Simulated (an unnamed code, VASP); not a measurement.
# CdOs (CdOs in the Bh ordering): VASP beside the unnamed code

Wanted: the spread between two codes on one cell, functional and k mesh. The cell is generated by rule, not measured, and may not be a known phase. The cell is taken from a series of runs on this material, whose earlier steps may have relaxed, scaled, displaced or heated it; both programs get it as it stands.

Program: the unnamed code. Level of theory: plane waves, with VASP 6.6.1 beside it; PBE. Results are calculated unless marked as measured.

## Step 1: The starting structure

It takes space group P-6m2 (No. 187, hexagonal). The conventional cell has a = 2.841 Å, b = 2.841 Å, c = 4.762 Å, α = 90.00°, β = 90.00°, γ = 120.00°. Nearest to Cd lie 6 Cd at 2.84 Å and 6 Os at 2.89 Å. Nearest to Os lie 6 Os at 2.84 Å and 6 Cd at 2.89 Å. Farther neighbours are not listed.

## Step 2: unnamed code: relaxation of cell and atoms, PBE, pair 1

The unnamed code runs on its default PAW (the set named soft_2) files.

The relaxed volume is the usual yardstick between codes: in a stiff, nearly cubic crystal its relative difference is about their pressure difference at one cell divided by the bulk modulus.

Contents of input.yaml:

```yaml
crystal:
  lattice:
    - [2.841131108, 0.0, 0.0]
    - [-1.420565554, 2.460491715, 0.0]
    - [0.0, 0.0, 4.7616756331]
  atoms:
    - { symbol: Cd, position: [0.3333333333, 0.6666666667, 0.25] }
    - { symbol: Os, position: [0.6666666667, 0.3333333333, 0.75] }
kpoints:
  mp_grid: { grid: [12, 12, 6] }
hamiltonian:
  xc: pbe
scf:
  occupations: { method: methfessel_paxton, width: 0.2 }
output:
  forces: true
  stress: true
  eigenvalues: true
relax:
  adjacent_minimum: "off"
  f_tol: 0.001
  max_steps: 60
  cell: { stress_tol: 0.01 }
```

Run with:

```sh
> dft run input.yaml --threads 4 --pin off --max-ram 8192MiB --backend cpu --events-out ev --progress --plain --runs-dir out
```

Numbers of over 12 decimals in the logs are rounded to 6 here.

What it wrote:

```text
Engine: dft, aarch64-unknown-linux-gnu
Pseudopotentials: kind: paw
Pseudopotential: Cd, paw, valence charge 20, recommended cutoff 420 eV (normal), Cd.paw
Pseudopotential: Os, paw, valence charge 16, recommended cutoff 420 eV (normal), Os.paw
Functional definition: PBE
  parameter kappa = 0.804
  parameter beta = 0.066725
  exchange = pbe_x(kappa = kappa, mu = beta*pi^2/3)
  correlation = pbe_c(beta = beta)
Crystal: 2 atoms, lattice volume = 33.287 Å³
Basis set: ecut = 420 eV, 651 PW (Γ), exchange–correlation on 40×40×64 points (8 copies of the dense FFT grid, shifted against one another)
Bands: 22, of which v1, the nominal top of the filled ones, is band 18 counted from 1 (17 counted from 0)
Symmetry: 12 space group operations
Space group: P-6m2 (ITA 187), of the structure as read, at distance tolerance 3.2e-5 Å
k-points: 76 of 864 (time reversal used)
Non-local potential: Cd, projectors of the file, l = 0: 3, l = 1: 2, l = 2: 2, l = 3: 1
Non-local potential: Os, projectors of the file, l = 0: 3, l = 1: 2, l = 2: 2, l = 3: 1
PAW form: soft (Blöchl's): semilocal exchange-correlation on the pseudo side does not see the compensation charge
PAW one-centre angular grid: Cd, 590 points (default); XC on 64 Gauss nodes
PAW one-centre angular grid: Os, 590 points (default); XC on 64 Gauss nodes
Initial density: superposition of atomic densities (neutral atoms: chi_scale 0, normalization atom), corrected by the library's trained network
Initial wavefunctions: pseudopotential atomic-orbital guess
Functional: x = pbe(κ = 0.804, μ = 0.219515), c = pbe(β = 0.066725)
SCF iter   1: F=—  HF=-19637.651904 eV  |F-HF|=—  |Δ(HF+E_count)|=         —  Δρ=3.75e-3  dr2=4.71e-3  ethr=1.77e-3  ⟨swp⟩=4.3  Hψ=6129  notcnv=0
preconditioner: auto → Kerker (q_TF=auto, 2.764 Å⁻¹)  [metal: Δε(μ)=0.035 eV  Ē_g=10.464 eV  σ=0.200 eV  W_gap=0.15  n_scr=10 (ndim 8)  ℏωp=28.8 eV  f_vac=0.000  D(μ)=1.86/eV (n_scr^D=22)]
SCF iter   2: F=—  HF=-19637.652496 eV  |F-HF|=—  |Δ(HF+E_count)|=   5.92e-4  S|Δr|=    0.00e0  Δρ=2.02e-3  dr2=1.14e-3  ethr=1.31e-5  ⟨swp⟩=1.9  Hψ=2423  notcnv=0
SCF iter   3: F=—  HF=-19637.652661 eV  |F-HF|=—  |Δ(HF+E_count)|=   1.65e-4  S|Δr|=    0.00e0  Δρ=4.58e-4  dr2=8.47e-5  ethr=3.17e-6  ⟨swp⟩=1.7  Hψ=1777  notcnv=0
SCF iter   4: F=—  HF=-19637.652649 eV  |F-HF|=—  |Δ(HF+E_count)|=   1.21e-5  S|Δr|=    0.00e0  Δρ=1.21e-4  dr2=3.83e-6  ethr=2.35e-7  ⟨swp⟩=2.4  Hψ=2243  notcnv=0
SCF iter   5: F=—  HF=-19637.652648 eV  |F-HF|=—  |Δ(HF+E_count)|=   5.69e-7  S|Δr|=    0.00e0  Δρ=3.62e-5  dr2=4.33e-7  ethr=1.06e-8  ⟨swp⟩=2.0  Hψ=2600  notcnv=0
SCF iter   6: F=-19637.652648 eV  HF=-19637.652648 eV  |F-HF|=6.14e-9  |Δ(HF+E_count)|=   7.99e-8  S|Δr|=    0.00e0  Δρ=8.69e-6  dr2=2.42e-8  ethr=2.78e-10  ⟨swp⟩=5.0  Hψ=6598  notcnv=0
SCF 1 converged in 6 iterations: F = -19637.652648 eV  dr2 = 2.42e-8
  greatest PAW one-centre occupation: 1.000 electrons in one spin orbital (limit 2), on the Cd atom at site 0 (counted from 0), in its partial waves of l = 0
relax step   1: F+E_penalty+E_count = -19637.65264836 eV  Δ(F+E_penalty+E_count) = +0.000e0 eV  max|allowed force component| = 2.776e-17 eV/Å  Δτ_max = 0.0000 Å  P = -0.063 GPa  Ω = 33.287 Å³  (6 SCF iters, dr2 threshold 1.00e-7 eV, accepted)
[...]
relax step   2: F+E_penalty+E_count = -19637.65265727 eV  Δ(F+E_penalty+E_count) = -8.916e-6 eV  max|allowed force component| = 1.110e-16 eV/Å  Δτ_max = 0.0000 Å  P = +0.132 GPa  Ω = 33.252 Å³  energy of the carried Pulay correction = +1.596e-5 eV  (4 SCF iters, dr2 threshold 2.49e-8 eV, rejected (line search))
[...]
relax step   3: F+E_penalty+E_count = -19637.65265687 eV  Δ(F+E_penalty+E_count) = -8.519e-6 eV  max|allowed force component| = 1.850e-17 eV/Å  Δτ_max = 0.0000 Å  P = +0.001 GPa  Ω = 33.275 Å³  energy of the carried Pulay correction = +5.250e-6 eV  (7 SCF iters, accepted)
[...]
relax step   4: F+E_penalty+E_count = -19637.65265298 eV  Δ(F+E_penalty+E_count) = +3.898e-6 eV  max|allowed force component| = 1.850e-17 eV/Å  Δτ_max = 0.0000 Å  P = +0.001 GPa  Ω = 33.275 Å³  stress off target by 2.31e-3 GPa  SCF on the basis re-selected at this cell (its energy is not comparable with the rows above)  (4 SCF iters)
basis re-selected at this cell: Δ(F+E_penalty+E_count) = +3.898e-6 eV, ΔP = +0.000 GPa vs the last step (what re-selecting the basis moved, of the pressure what is left beyond the Pulay correction that the steps carried, after the strain that the cell walked since its last selection, with what the two solves' SCF thresholds leave and, on support functions, any second-order correction that the steps lacked; it is no m [...]
SCF converged after 4 iterations
Stability not checked: this state was not tested for a lower state beside it, because cold or Methfessel-Paxton smearing, or corrected tetrahedra, fill the levels in a way that the test cannot read (fill_not_monotonic; see scf.lower_state_search)
Free energy (F): -19637.652653 eV
Harris-Foulkes:  -19637.652653 eV  (|F-HF|=1.09e-11)
Internal energy: -19637.655622 eV  (E = F + TS)
E sigma→0 (E₀):  -19637.653395 eV
Entropy (-TS):   0.002969 eV (1.484 meV/atom)
Fermi energy:    20.207754 eV
--- Per-component energies (eV) ---
  E_band       = -424.525349
  E_kinetic    = 1067.227770
  E_local      = -3523.642043  (includes V_loc(G=0)·N_el)
  E_nonlocal   = 29.381952
  E_hartree    = 1627.304775
  E_xc         = -443.793816
  E_vxc        = -506.203926  (∫ρ·V_xc dr)
  E_paw        = -13092.810783  (= ΣΔE_a)
  E_vpaw       = -745.898620  (= ΣTr[D̂ρ^β])
  E_aug_tail   = -0.000029  (compensation charges beyond the density's cutoff)
  E_ewald      = -5301.323448
  E_smearing   = 0.002969  (= −TS)
  E_closure    = 0.000000  (closes the sum)
  Σ components = -19637.652653   (vs F -19637.652653, Δ=0.00e0)
--- Forces (eV/Å), atoms counted from 1 ---
  atom   1  Cd    -0.00000000     0.00000000    -0.00000000
  atom   2  Os     0.00000000     0.00000000    -0.00000000
  max |Σ_I F_I| component: 3.70e-17 eV/Å
--- Stress (GPa, compression-positive) ---
        0.002309      -0.000000      -0.000000
       -0.000000       0.002309      -0.000000
       -0.000000      -0.000000      -0.001165
  P = ⅓ Tr σ = 0.0012 GPa (0.012 kbar)
--- Band table (eV; the first three rows and the last of 76) ---
  k-point 0: bands = [... 14 lower, 15.4384, 18.5295, 18.5530, 18.5530, 20.8423, 20.8423, 23.8118, 34.1405]
  k-point 1: bands = [... 14 lower, 15.1051, 17.8794, 18.5735, 18.5735, 20.8378, 20.8378, 25.0685, 33.7502]
  k-point 2: bands = [... 14 lower, 14.0510, 17.1736, 18.6167, 18.6167, 20.8261, 20.8261, 27.5831, 33.0577]
  k-point 75: bands = [... 14 lower, 17.3238, 17.5900, 18.1105, 19.7941, 22.0790, 24.8061, 25.8314, 25.8422]
--- Relaxed structure (3 steps of the walk, 2 accepted, 1 SCFs on fresh bases) ---
  F+E_penalty+E_count = -19637.65265298 eV   max|allowed force component| = 1.850e-17 eV/Å   (the final SCF, on the basis selected at the relaxed cell)
  cell:  # Å, volume = 33.2752 Å³
    - [2.841040, 0, 0]
    - [-1.420520, 2.460413, 0]
    - [0.0, 0, 4.760317]
  atoms:
    - { symbol: Cd, position: [0.333333, 0.666667, 0.25] }
    - { symbol: Os, position: [0.666667, 0.333333, 0.75] }
```

Elapsed: 6.1 s, on 4 threads of Arm Neoverse V1, shared host; peak memory 0.39 GiB.

The column dr2 measures how far the density is from self-consistency, as an energy; F and HF (Harris–Foulkes) agree once it is small.

## Step 3: VASP: relaxation of cell and atoms, PBE, pair 1

The same cell, functional, mesh and smearing now go to VASP, with its own data sets.

Lines of VASP's logs that name or quote its potential files are left out.

Contents of INCAR:

```
SYSTEM = CdOs
PREC = Accurate
ENCUT = 600
EDIFF = 1E-07
NELM = 120
ISMEAR = 1
SIGMA = 0.2
LREAL = .FALSE.
ALGO = Normal
GGA = PE
NBANDS = 16
LASPH = .TRUE.
LORBIT = 11
LWAVE = .FALSE.
LCHARG = .FALSE.
ISIF = 3
IBRION = 2
NSW = 80
EDIFFG = -0.005
GGA_COMPAT = .FALSE.
NELMIN = 4
```

Contents of POSCAR:

```
CdOs
1.0
    2.8411310000      0.0000000000      0.0000000000
   -1.4205660000      2.4604920000      0.0000000000
    0.0000000000      0.0000000000      4.7616760000
Cd Os
1 1
Direct
    0.3333334507      0.6666666667      0.2500000000
    0.6666667840      0.3333333334      0.7500000000
```

Contents of KPOINTS:

```
Automatic mesh
0
Gamma
12 12 6
0 0 0
```

The projector-augmented-wave data sets are Cd and Os (PBE family, release 64).

Run with:

```sh
> mpirun -np 1 vasp_std
```

What it wrote:

```text
[banner, memory and clock lines left out]
running    1 mpi-ranks, on    1 nodes
 distrk:  each k-point on    1 cores,    1 groups
 distr:  one band on    1 cores,    1 groups

 POSCAR found type information on POSCAR CdOs
 POSCAR found :  2 types and       2 ions
 LDA part: xc-table for (Slater+PW92), standard interpolation
 POSCAR, INCAR and KPOINTS ok, starting setup
 FFT: planning ... GRIDC
 FFT: planning ... GRID_SOFT
 FFT: planning ... GRID
 WAVECAR not read
 entering main loop
       N       E                     dE             d eps       ncg     rms          rms(c)
DAV:   1     0.147720099097E+03    0.14772E+03   -0.11538E+04  2432   0.140E+03
DAV:   2    -0.665695155506E+01   -0.15438E+03   -0.14694E+03  2488   0.363E+02
DAV:   3    -0.113316254087E+02   -0.46747E+01   -0.46292E+01  3248   0.636E+01
DAV:   4    -0.113507687384E+02   -0.19143E-01   -0.19133E-01  2672   0.393E+00
DAV:   5    -0.113508357880E+02   -0.67050E-04   -0.67049E-04  3320   0.238E-01    0.123E+01
DAV:   6    -0.107786239296E+02    0.57221E+00   -0.76248E-01  2944   0.109E+01    0.715E+00
DAV:   7    -0.106383443364E+02    0.14028E+00   -0.37830E-01  2832   0.518E+00    0.204E+00
DAV:   8    -0.106342893298E+02    0.40550E-02   -0.28058E-02  2880   0.215E+00    0.205E-01
DAV:   9    -0.106341059423E+02    0.18339E-03   -0.85765E-04  2856   0.282E-01    0.993E-02
DAV:  10    -0.106341018159E+02    0.41265E-05   -0.94563E-05  2992   0.856E-02    0.533E-02
DAV:  11    -0.106341114076E+02   -0.95917E-05   -0.14129E-05  2960   0.447E-02    0.121E-02
DAV:  12    -0.106341114080E+02   -0.40859E-09   -0.11902E-06  3168   0.809E-03    0.367E-03
DAV:  13    -0.106341113210E+02    0.86973E-07   -0.61534E-08  1672   0.269E-03
   1 F= -.10634111E+02 E0= -.10635180E+02  d E =-.106341E+02
[...]
2 F= -.10633512E+02 E0= -.10634550E+02  d E =0.599487E-03
[...]
3 F= -.10634340E+02 E0= -.10635399E+02  d E =-.228743E-03
[...]
4 F= -.10634340E+02 E0= -.10635399E+02  d E =-.228763E-03
 curvature:  -0.18 expect dE=-0.341E-05 dE for cont linesearch -0.318E-11
 trial: gam= 0.01415 g(F)=  0.109E-42 g(S)=  0.191E-04 ort =-0.156E-06 (trialstep = 0.870E+00)
 search vector abs. value=  0.194E-04
 bond charge predicted
       N       E                     dE             d eps       ncg     rms          rms(c)
DAV:   1    -0.106343972283E+02   -0.57124E-04   -0.26024E-03  2680   0.417E-01    0.375E-02
DAV:   2    -0.106343612249E+02    0.36003E-04   -0.28367E-05  2808   0.552E-02    0.185E-02
DAV:   3    -0.106343490089E+02    0.12216E-04   -0.15843E-05  2760   0.323E-02    0.564E-03
DAV:   4    -0.106343487084E+02    0.30045E-06   -0.15069E-06  3040   0.117E-02    0.285E-03
DAV:   5    -0.106343486978E+02    0.10579E-07   -0.29990E-08  1376   0.206E-03
   5 F= -.10634349E+02 E0= -.10635396E+02  d E =-.861350E-05
 trial-energy change:   -0.000009  1 .order   -0.000009   -0.000017   -0.000001
 step:   0.9063(harm=  0.9063)  dis= 0.00000  next Energy=   -10.634349 (dE=-0.866E-05)
 reached required accuracy - stopping structural energy minimisation
```

Hardware: 1 MPI rank of Intel Xeon Platinum 8375C at 2.90GHz (Ice Lake), shared host.

OUTCAR, selected parts (step 3):

```text
ion  position               nearest neighbor table
   1  0.333  0.667  0.250-   2 2.89   2 2.89   2 2.89   2 2.89   2 2.89   2 2.89
   2  0.667  0.333  0.750-   1 2.89   1 2.89   1 2.89   1 2.89   1 2.89   1 2.89

  LATTYP: Found a hexagonal cell.
 ALAT       =     2.8411310000
 C/A-ratio  =     1.6759790379

 Subroutine GETGRP returns: Found 12 space group operations
 (whereof  6 operations were pure point group operations)

The static configuration has the point symmetry C_3v.
 The point group associated with its full space group is D_3h.

 Found     76 irreducible k-points:

   k-points           NKPTS =     76   k-points in BZ     NKDIM =     76   number of bands    NBANDS=     16

   dimension x,y,z NGX =    24 NGY =   24 NGZ =   40
   dimension x,y,z NGXF=    48 NGYF=   48 NGZF=   80

   ENCUT  =  600.0 eV  44.10 Ry    6.64 a.u.   5.67  5.67  9.51*2*pi/ulx,y,z

   NELECT =      20.0000    total number of electrons

 k-points in reciprocal lattice and weights: Automatic mesh
   0.00000000  0.00000000  0.00000000       0.001
   0.08333333  0.00000000  0.00000000       0.007
   0.16666667  0.00000000  0.00000000       0.007
   0.25000000  0.00000000  0.00000000       0.007
   0.33333333  0.00000000  0.00000000       0.007
   0.41666667 -0.00000000  0.00000000       0.007
   0.50000000  0.00000000  0.00000000       0.003
   0.08333333  0.08333333  0.00000000       0.007
   0.16666667  0.08333333  0.00000000       0.014
[...]
0.33333333  0.25000000  0.50000000       0.014
   0.33333333  0.33333333  0.50000000       0.002

 average (electrostatic) potential at core
       1 -36.6287       2 -46.4468

 E-fermi :   5.5680

 k-point     1 :       0.0000    0.0000    0.0000
  band No.  band energies     occupation
    ...
      6      -2.7834      2.00000
      7       0.8259      2.00000
      8       3.9109      2.00000
      9       3.9294      2.00000
     10       3.9294      2.00000
     11       6.1952     -0.00009
     12       6.1952     -0.00009
     13       9.1191     -0.00000
     14      20.2254      0.00000
     15      21.6273      0.00000
    ...

 k-point     2 :       0.0833    0.0000    0.0000
  band No.  band energies     occupation
    ...
      6      -2.8030      2.00000
      7       1.0128      2.00000
      8       3.6654      2.00000
      9       3.7694      2.00000
     10       4.1310      2.00000
     11       6.1513     -0.00030
     12       6.6050     -0.00000
     13       9.1264     -0.00000
     14      20.0974      0.00000
     15      21.3910      0.00000
    ...

 k-point     3 :       0.1667    0.0000    0.0000
  band No.  band energies     occupation
    ...
      6      -2.8565      2.00000
      7       1.5084      2.00000
      8       3.1758      2.00000
      9       3.4477      2.00000
     10       4.7146      2.00000
     11       6.0342     -0.00476
     12       7.5731     -0.00000
     13       9.1579     -0.00000
     14      17.5139      0.00000
     15      20.2657      0.00000
    ...

  Total       -0.0012392     -0.0012392      0.0001223      0.0000000      0.0000000      0.0000000
  in kB       -0.0594419     -0.0594420      0.0058651      0.0000000      0.0000000      0.0000000
  external PRESSURE =      -0.0376729 kB  Pullay stress =       0.0000000 kB

  energy-cutoff  :      600.00
  volume of cell :       33.40
      direct lattice vectors                 reciprocal lattice vectors
     2.843364092 -0.000000000  0.000000000     0.351696078  0.203051866  0.000000000
    -1.421682547  2.462425916 -0.000000000     0.000000000  0.406103588  0.000000000
     0.000000000  0.000000000  4.770429729     0.000000000  0.000000000  0.209624721

 POSITION                                       TOTAL-FORCE (eV/Angst)
 -----------------------------------------------------------------------------------
     -0.00000      1.64162      1.19261         0.000000     -0.000000      0.000000
      1.42168      0.82081      3.57782        -0.000000      0.000000     -0.000000
 -----------------------------------------------------------------------------------
    total drift:                               -0.000084      0.000001     -0.000003

  FREE ENERGIE OF THE ION-ELECTRON SYSTEM (eV)
  ---------------------------------------------------
  free  energy   TOTEN  =       -10.6343486978 eV

  energy  without entropy=      -10.6374892397  energy(sigma->0) =      -10.63539555

 reached required accuracy - stopping structural energy minimisation

 total charge
# of ion       s       p       d       tot
------------------------------------------
    1        0.514   0.448   9.505  10.467
    2        0.562   0.519   5.903   6.984
--------------------------------------------------
tot          1.076   0.967  15.408  17.451

[... 3 further parts left out ...]
```

CONTCAR:

```
CdOs
   1.00000000000000
     2.8433640923478065   -0.0000000004533025    0.0000000000000000
    -1.4216825469594683    2.4624259158207455   -0.0000000000000000
     0.0000000000000000    0.0000000000000000    4.7704297285587449
  Cd              Os
     1     1
Direct
     0.3333334507000032    0.6666666667000030    0.2500000000000000
     0.6666667840000002    0.3333333333999988    0.7500000000000000
```

## Step 4: Comparison

Known differences besides the potentials themselves: the data sets hold 36 valence electrons in the unnamed code (on its default PAW (the set named soft_2) files) and 20 in VASP; the cutoff is 420 eV in the unnamed code and 600 eV in VASP; the unnamed code adds a Pulay correction to the stress that steers its cell, VASP none. Total energies have different zeros and are not compared.

The two programs side by side:

| quantity | unnamed code | VASP | difference |
| --- | --- | --- | --- |
| volume (Å³) | 33.28 | 33.40 | -0.38 % |
| edge a after relaxation, in the typed setting (Å) | 2.841 | 2.843 | -0.08 % |
| edge c after relaxation, in the typed setting (Å) | 4.760 | 4.770 | -0.21 % |

(Continued in part 2 of 2.)

[Lines on the potential files, build, host, timing and source positions are cut from VASP's logs without a mark.]

[Logs are printed without paths, hosts, clocks, repeated set-up lines and the standing remarks that a program may print on its own settings, such as how far it seeks lower states.]

[Hosts, paths, dates, database ids (printed as entryN), source tags and the programs' standing remarks are cut or masked in the printed files.]

[VASP runs that did not converge can be left out without a line of their own.]
